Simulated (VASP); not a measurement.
OSZICAR of a VASP run on ZrN (rock salt):

### OSZICAR
```
       N       E                     dE             d eps       ncg     rms           ort
DAV:   1     0.128873196441E+03    0.12887E+03   -0.10119E+04   864   0.147E+03
DAV:   2    -0.167105495731E+02   -0.14558E+03   -0.13879E+03   864   0.365E+02
DAV:   3    -0.235166465864E+02   -0.68061E+01   -0.67288E+01   864   0.773E+01
DAV:   4    -0.238266846633E+02   -0.31004E+00   -0.30986E+00   864   0.144E+01
DAV:   5    -0.238314049378E+02   -0.47203E-02   -0.47190E-02   864   0.178E+00
SDA:   6    -0.122473190583E+02    0.11584E+02   -0.47190E-02   864   0.373E+02   0.000E+00
CGA:   7    -0.194983870264E+02   -0.72511E+01   -0.72423E+01   864   0.194E+01  -0.647E+00
CGA:   8    -0.200852944072E+02   -0.58691E+00   -0.58914E+00   864   0.674E+00  -0.172E-01
CGA:   9    -0.202852672407E+02   -0.19997E+00   -0.20042E+00   864   0.851E-01  -0.427E-02
CGA:  10    -0.203137486711E+02   -0.28481E-01   -0.28516E-01   864   0.361E-01  -0.313E-03
CGA:  11    -0.203265367026E+02   -0.12788E-01   -0.12781E-01   864   0.102E-01   0.561E-04
CGA:  12    -0.203319991880E+02   -0.54625E-02   -0.54791E-02   864   0.583E-02  -0.580E-04
CGA:  13    -0.203340114114E+02   -0.20122E-02   -0.20169E-02   864   0.160E-02  -0.581E-04
CGA:  14    -0.203347085228E+02   -0.69711E-03   -0.69644E-03   864   0.557E-03   0.513E-05
CGA:  15    -0.203349746225E+02   -0.26610E-03   -0.26603E-03   864   0.318E-03   0.313E-06
CGA:  16    -0.203351486488E+02   -0.17403E-03   -0.17588E-03   864   0.155E-03  -0.784E-05
CGA:  17    -0.203352228985E+02   -0.74250E-04   -0.74250E-04   864   0.646E-04  -0.204E-07
CGA:  18    -0.203352540080E+02   -0.31110E-04   -0.30966E-04   864   0.269E-04   0.115E-05
CGA:  19    -0.203352705637E+02   -0.16556E-04   -0.17037E-04   864   0.187E-04  -0.188E-05
CGA:  20    -0.203352799391E+02   -0.93754E-05   -0.93093E-05   864   0.832E-05   0.468E-06
CGA:  21    -0.203352842784E+02   -0.43393E-05   -0.43131E-05   864   0.392E-05   0.260E-06
CGA:  22    -0.203352866831E+02   -0.24047E-05   -0.24566E-05   864   0.281E-05  -0.276E-06
CGA:  23    -0.203352884418E+02   -0.17587E-05   -0.17791E-05   864   0.247E-05  -0.792E-07
CGA:  24    -0.203352896301E+02   -0.11884E-05   -0.11806E-05   864   0.132E-05   0.302E-06
CGA:  25    -0.203352905006E+02   -0.87047E-06   -0.88816E-06   864   0.965E-06  -0.128E-06
   1 F= -.20335291E+02 E0= -.20335569E+02  d E =0.835107E-03
```

Task: Which electronic solver shows in the log?

Result: It is blocked Davidson (ALGO = Normal, or the opening steps of other solvers) and then steepest descent (the opening step of the all-band solvers) and then all-band conjugate gradients (ALGO = All or Conjugate). The INCAR had ALGO = Conjugate.

Task: Can the final energy be trusted as converged?

Result: The calculation finished and met its thresholds. It stopped with EDIFF = 1E-6, NELM = 100 (PBE GGA, plane waves, VASP's PBE PAW potentials (set 64)).

The compound is ZrN in the rock salt structure. The cell was not relaxed at this level. The run is one of a series of settings (ALGO = Conjugate against the base run), some of them coarse on purpose. The electron count is odd and the run is not spin-polarised, which forces a metal.
